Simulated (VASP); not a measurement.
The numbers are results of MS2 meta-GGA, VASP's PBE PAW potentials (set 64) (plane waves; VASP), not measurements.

The input files of a VASP run:

INCAR:
```
# general
SYSTEM  = HfS2
PREC    = Accurate
ENCUT   = 520   # plane-wave cut-off (eV)
LREAL   = .False.   # projection in real space or not
LASPH   = .True.

# electronic loop
EDIFF   = 1E-7   # SCF stop (eV)
NELM    = 100   # most electronic steps
ALGO    = Normal
LMAXMIX = 6
LMIXTAU = .True.

# smearing
ISMEAR  = 0
SIGMA   = 0.05   # width (eV)

# functional
METAGGA = MS2

# ions
IBRION  = 2
NSW     = 30   # most ionic steps
ISIF    = 4   # ions and shape, fixed volume
EDIFFG  = -0.01   # ionic stop

# output
LWAVE   = .False.
LCHARG  = .False.
```

### POSCAR
```
HfS2
1
    1.8287628535    -3.1675099611     0.0000000000
    1.8287628535     3.1675099611     0.0000000000
    0.0000000000     0.0000000000     6.2568934725
Hf S
1 2
Direct
  1.0000000000   0.0000000000   0.0000000000
  0.3333330000   0.6666670000   0.2316593086
  0.6666670000   0.3333330000   0.7683406914
```

**KPOINTS**
```
Automatic mesh
0
Gamma
7 7 4
0 0 0
```

POTCAR, in this order: Hf_pv S (PBE.64 set). Program: vasp_std.

What VASP printed:

**OSZICAR**
```
...
DAV:  16    -0.158528463408E+02    0.33579E-03   -0.29832E-04  1155   0.204E-01    0.318E+00
DAV:  17    -0.158519137096E+02    0.93263E-03   -0.69982E-04   925   0.256E-01    0.315E+00
DAV:  18    -0.158522653502E+02   -0.35164E-03   -0.43308E-04   896   0.222E-01    0.295E+00
DAV:  19    -0.158520347529E+02    0.23060E-03   -0.45283E-05  1178   0.524E-02    0.284E+00
DAV:  20    -0.158515693154E+02    0.46544E-03   -0.16350E-04  1025   0.110E-01    0.259E+00
DAV:  21    -0.158502169946E+02    0.13523E-02   -0.24120E-03  1094   0.393E-01    0.161E+00
DAV:  22    -0.158492482228E+02    0.96877E-03   -0.60705E-04  1195   0.193E-01    0.112E+00
DAV:  23    -0.158495208395E+02   -0.27262E-03   -0.72581E-04   989   0.235E-01    0.676E-01
DAV:  24    -0.158494588075E+02    0.62032E-04   -0.68742E-04  1170   0.208E-01    0.200E-01
DAV:  25    -0.158494679429E+02   -0.91354E-05   -0.59838E-05  1188   0.622E-02    0.462E-02
DAV:  26    -0.158494668188E+02    0.11241E-05   -0.18513E-05   931   0.455E-02    0.133E-02
DAV:  27    -0.158494719353E+02   -0.51165E-05   -0.17510E-06  1173   0.121E-02    0.385E-03
DAV:  28    -0.158494698455E+02    0.20898E-05   -0.38886E-07   938   0.644E-03    0.222E-03
DAV:  29    -0.158494730080E+02   -0.31626E-05   -0.96785E-08   749   0.346E-03    0.157E-03
DAV:  30    -0.158494705446E+02    0.24634E-05   -0.20185E-08   546   0.171E-03    0.131E-03
DAV:  31    -0.158494720987E+02   -0.15541E-05   -0.63751E-09   518   0.879E-04    0.718E-04
DAV:  32    -0.158494709349E+02    0.11639E-05   -0.27622E-09   511   0.602E-04    0.261E-04
DAV:  33    -0.158494718249E+02   -0.89005E-06   -0.19286E-09   504   0.499E-04    0.701E-05
DAV:  34    -0.158494714419E+02    0.38305E-06   -0.40007E-10   469   0.205E-04    0.111E-04
DAV:  35    -0.158494716354E+02   -0.19356E-06   -0.10844E-10   462   0.112E-04    0.874E-05
DAV:  36    -0.158494715498E+02    0.85627E-07   -0.22688E-11   462   0.512E-05
   1 F= -.15849472E+02 E0= -.15849472E+02  d E =-.158495E+02
       N       E                     dE             d eps       ncg     rms          rms(c)
DAV:   1    -0.158445339182E+02    0.49377E-02   -0.98277E-01   840   0.577E+00    0.136E+00
DAV:   2    -0.158602882197E+02   -0.15754E-01   -0.53197E-02   840   0.173E+00    0.798E-01
DAV:   3    -0.158604648209E+02   -0.17660E-03   -0.21541E-03  1187   0.402E-01    0.362E-01
DAV:   4    -0.158603034220E+02    0.16140E-03   -0.65988E-04  1001   0.178E-01    0.133E-01
DAV:   5    -0.158603719652E+02   -0.68543E-04   -0.17605E-04   854   0.147E-01    0.482E-02
DAV:   6    -0.158603723757E+02   -0.41044E-06   -0.38298E-05   903   0.743E-02    0.294E-02
DAV:   7    -0.158603781335E+02   -0.57579E-05   -0.25689E-05   868   0.578E-02    0.144E-02
DAV:   8    -0.158603835507E+02   -0.54172E-05   -0.10299E-05   861   0.376E-02    0.817E-03
DAV:   9    -0.158603856627E+02   -0.21120E-05   -0.27093E-06   910   0.179E-02    0.506E-03
DAV:  10    -0.158603848399E+02    0.82283E-06   -0.86181E-07   854   0.111E-02    0.283E-03
DAV:  11    -0.158603856439E+02   -0.80407E-06   -0.18450E-07   863   0.442E-03    0.166E-03
DAV:  12    -0.158603855141E+02    0.12982E-06   -0.17728E-08   490   0.119E-03    0.125E-03
DAV:  13    -0.158603856091E+02   -0.94998E-07   -0.99393E-09   462   0.107E-03
   2 F= -.15860386E+02 E0= -.15860386E+02  d E =-.109141E-01
       N       E                     dE             d eps       ncg     rms          rms(c)
DAV:   1    -0.158467211088E+02    0.13664E-01   -0.11046E+00   840   0.612E+00    0.147E+00
DAV:   2    -0.158643989097E+02   -0.17678E-01   -0.59605E-02   840   0.183E+00    0.857E-01
DAV:   3    -0.158645793574E+02   -0.18045E-03   -0.24496E-03  1173   0.428E-01    0.384E-01
DAV:   4    -0.158643959109E+02    0.18345E-03   -0.73338E-04  1015   0.188E-01    0.140E-01
DAV:   5    -0.158644714042E+02   -0.75493E-04   -0.19881E-04   847   0.157E-01    0.502E-02
DAV:   6    -0.158644736820E+02   -0.22777E-05   -0.43027E-05   896   0.792E-02    0.307E-02
DAV:   7    -0.158644795208E+02   -0.58389E-05   -0.28204E-05   847   0.610E-02    0.153E-02
DAV:   8    -0.158644861424E+02   -0.66215E-05   -0.11390E-05   854   0.396E-02    0.866E-03
DAV:   9    -0.158644883328E+02   -0.21904E-05   -0.29137E-06   889   0.184E-02    0.522E-03
DAV:  10    -0.158644875278E+02    0.80501E-06   -0.92139E-07   861   0.113E-02    0.307E-03
DAV:  11    -0.158644883803E+02   -0.85258E-06   -0.21288E-07   878   0.485E-03    0.177E-03
DAV:  12    -0.158644882716E+02    0.10869E-06   -0.19132E-08   469   0.123E-03    0.133E-03
DAV:  13    -0.158644883796E+02   -0.10793E-06   -0.12256E-08   462   0.121E-03    0.908E-04
DAV:  14    -0.158644883692E+02    0.10338E-07   -0.13863E-08   462   0.160E-03
   3 F= -.15864488E+02 E0= -.15864488E+02  d E =-.150168E-01
       N       E                     dE             d eps       ncg     rms          rms(c)
DAV:   1    -0.158740887668E+02   -0.96004E-02   -0.51601E-01   840   0.506E+00    0.843E-01
DAV:   2    -0.158667416381E+02    0.73471E-02   -0.26324E-02  1078   0.123E+00    0.380E-01
DAV:   3    -0.158673266098E+02   -0.58497E-03   -0.45375E-03  1059   0.527E-01    0.222E-01
DAV:   4    -0.158669285162E+02    0.39809E-03   -0.70653E-04  1029   0.228E-01    0.114E-01
DAV:   5    -0.158671970772E+02   -0.26856E-03   -0.83547E-04   840   0.306E-01    0.702E-02
DAV:   6    -0.158671328293E+02    0.64248E-04   -0.23552E-04   847   0.158E-01    0.380E-02
DAV:   7    -0.158672331894E+02   -0.10036E-03   -0.98416E-05   847   0.112E-01    0.154E-02
DAV:   8    -0.158672190039E+02    0.14186E-04   -0.70194E-06  1057   0.288E-02    0.833E-03
DAV:   9    -0.158672265180E+02   -0.75141E-05   -0.17954E-06   945   0.122E-02    0.454E-03
DAV:  10    -0.158672187686E+02    0.77494E-05   -0.11870E-06   910   0.114E-02    0.189E-03
DAV:  11    -0.158672239008E+02   -0.51322E-05   -0.54173E-07   854   0.809E-03    0.148E-03
DAV:  12    -0.158672214561E+02    0.24448E-05   -0.51850E-08   553   0.252E-03    0.817E-04
DAV:  13    -0.158672224040E+02   -0.94795E-06   -0.11671E-08   462   0.104E-03    0.382E-04
DAV:  14    -0.158672221564E+02    0.24756E-06   -0.28799E-09   455   0.544E-04    0.169E-04
DAV:  15    -0.158672227820E+02   -0.62559E-06   -0.18086E-09   441   0.522E-04    0.119E-04
DAV:  16    -0.158672226396E+02    0.14241E-06   -0.54503E-10   441   0.227E-04    0.982E-05
DAV:  17    -0.158672226636E+02   -0.23932E-07   -0.10307E-10   441   0.829E-05
   4 F= -.15867223E+02 E0= -.15867223E+02  d E =-.273429E-02
       N       E                     dE             d eps       ncg     rms          rms(c)
DAV:   1    -0.158709470431E+02   -0.37244E-02   -0.23863E-01   840   0.344E+00    0.571E-01
DAV:   2    -0.158675024271E+02    0.34446E-02   -0.12224E-02  1078   0.837E-01    0.257E-01
DAV:   3    -0.158678061021E+02   -0.30368E-03   -0.20909E-03  1073   0.357E-01    0.151E-01
DAV:   4    -0.158676113264E+02    0.19478E-03   -0.32468E-04  1022   0.154E-01    0.768E-02
DAV:   5    -0.158677452955E+02   -0.13397E-03   -0.38548E-04   840   0.208E-01    0.477E-02
DAV:   6    -0.158677024178E+02    0.42878E-04   -0.10942E-04   847   0.107E-01    0.263E-02
DAV:   7    -0.158677600591E+02   -0.57641E-04   -0.45568E-05   847   0.760E-02    0.104E-02
DAV:   8    -0.158677489204E+02    0.11139E-04   -0.32511E-06  1071   0.195E-02    0.580E-03
DAV:   9    -0.158677539093E+02   -0.49889E-05   -0.80375E-07   931   0.810E-03    0.319E-03
DAV:  10    -0.158677489302E+02    0.49791E-05   -0.52375E-07   924   0.755E-03    0.129E-03
DAV:  11    -0.158677521052E+02   -0.31751E-05   -0.24472E-07   840   0.543E-03    0.959E-04
DAV:  12    -0.158677504462E+02    0.16591E-05   -0.23107E-08   420   0.171E-03    0.529E-04
DAV:  13    -0.158677511771E+02   -0.73089E-06   -0.63985E-09   420   0.784E-04    0.208E-04
DAV:  14    -0.158677508957E+02    0.28131E-06   -0.12678E-09   420   0.347E-04    0.108E-04
DAV:  15    -0.158677513176E+02   -0.42190E-06   -0.83920E-10   420   0.349E-04    0.502E-05
DAV:  16    -0.158677512225E+02    0.95160E-07   -0.25056E-10   420   0.157E-04
   5 F= -.15867751E+02 E0= -.15867751E+02  d E =-.326285E-02
```

### OUTCAR
```
------------------------ aborting loop because EDIFF is reached ----------------------------------------
  FORCE on cell =-STRESS in cart. coord.  units (eV):
  Direction    XX          YY          ZZ          XY          YZ          ZX
  --------------------------------------------------------------------------------------
  Total       -0.0834299     -0.0834299     -0.0890786      0.0000000     -0.0000000      0.0000000
  in kB       -1.8440304     -1.8440301     -1.9688816      0.0000000     -0.0000000      0.0000000
  external PRESSURE =      -1.8856474 kB  Pullay stress =       0.0000000 kB
  volume of cell :       72.49
      direct lattice vectors                 reciprocal lattice vectors
     1.811446272 -3.137516794  0.000000000     0.276022539 -0.159361697  0.000000000
     1.811446272  3.137516794  0.000000000     0.276022539  0.159361697 -0.000000000
     0.000000000  0.000000000  6.377091162     0.000000000  0.000000000  0.156811307
 POSITION                                       TOTAL-FORCE (eV/Angst)
 -----------------------------------------------------------------------------------
      0.00000      0.00000      0.00000        -0.000000     -0.000000      0.000000
      1.81145      1.04584      1.43581        -0.000000     -0.000000     -0.004556
      1.81145     -1.04584      4.94128         0.000000      0.000000      0.004556
 -----------------------------------------------------------------------------------
    total drift:                                0.000000     -0.000000      0.000000
  FREE ENERGIE OF THE ION-ELECTRON SYSTEM (eV)
  ---------------------------------------------------
  free  energy   TOTEN  =       -15.8677512225 eV

  energy  without entropy=      -15.8677512225  energy(sigma->0) =      -15.86775122

 reached required accuracy - stopping structural energy minimisation
```
(Selected blocks of OUTCAR.)

File CONTCAR:
```
HfS2
   1.00000000000000
     1.8114462722686988   -3.1375167937921371    0.0000000000000000
     1.8114462722686988    3.1375167937921371    0.0000000000000000
     0.0000000000000000    0.0000000000000000    6.3770911623330893
  Hf              S
     1     2
Direct
     0.0000000000000000    0.0000000000000000    0.0000000000000000
     0.3333330000000032    0.6666669999999968    0.2251515388074254
     0.6666669999999968    0.3333330000000032    0.7748484611925746
```

The compound is HfS2 in the 1T layered structure. This cell is one point of a volume scan, at 1.03 of the reference volume. Symmetry was kept, so distortions that lower it aren't found.
